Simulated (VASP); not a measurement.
Method: PBE GGA, VASP's PBE PAW potentials (set 64) (plane waves; VASP 6.6.1).

A VASP calculation is set up with these files.

**KPOINTS**
```
Automatic mesh
0
gamma
10 10 6
```

### INCAR
```
SYSTEM = AlN
PREC = Accurate; ENCUT = 400; LREAL = .FALSE.
LASPH = .TRUE.
EDIFF = 1E-6; NELM = 100; ALGO = Normal
ISMEAR = 0; SIGMA = 0.01
GGA = PE
ISIF = 2
LWAVE = .FALSE.; LCHARG = .FALSE.
```

POSCAR:
```
AlN
10.033920
  0.3118013698   0.0000000000   0.0000000000
 -0.1559006849   0.2700278655   0.0000000000
  0.0000000000   0.0000000000   0.5000000000
Al N
2 2
Cart
  0.1580694193   0.0911411553   0.2521650000
 -0.0032313535   0.1814406337   0.5003760000
  0.1562986993   0.0879542864   0.4377520000
  0.0006641369   0.1795199255   0.1897070000
```

POTCAR, in this order: Al N (PBE.64 set). Program: vasp_std.

At this cut-off the stress carries a Pulay error, which pulls relaxed volumes low.

Question: Predict the energy per atom (σ→0), pressure.

Answer: 
The energy per atom (σ→0) comes out as -7.435 eV/atom. The pressure is -3.02 GPa.

OSZICAR:
```
...
DAV:   7    -0.297505064873E+02   -0.11244E-01   -0.57056E-01  8400   0.579E+00    0.296E+00
DAV:   8    -0.297444997159E+02    0.60068E-02   -0.74180E-02  8276   0.273E+00    0.506E-01
DAV:   9    -0.297398462005E+02    0.46535E-02   -0.19016E-02  9260   0.100E+00    0.249E-01
DAV:  10    -0.297403870812E+02   -0.54088E-03   -0.22100E-03  8796   0.356E-01    0.133E-01
DAV:  11    -0.297403204058E+02    0.66675E-04   -0.20179E-04  8752   0.109E-01    0.314E-02
DAV:  12    -0.297403228033E+02   -0.23975E-05   -0.49876E-06  8448   0.221E-02    0.114E-02
DAV:  13    -0.297403227207E+02    0.82602E-07   -0.56678E-06  8296   0.187E-02
   1 F= -.29740323E+02 E0= -.29740323E+02  d E =-.111472E-19
```

The structure comes from a computed database's AlN entry; how it stands against other phases isn't given here. The cell was not relaxed at this level, atoms are displaced from their ideal sites.
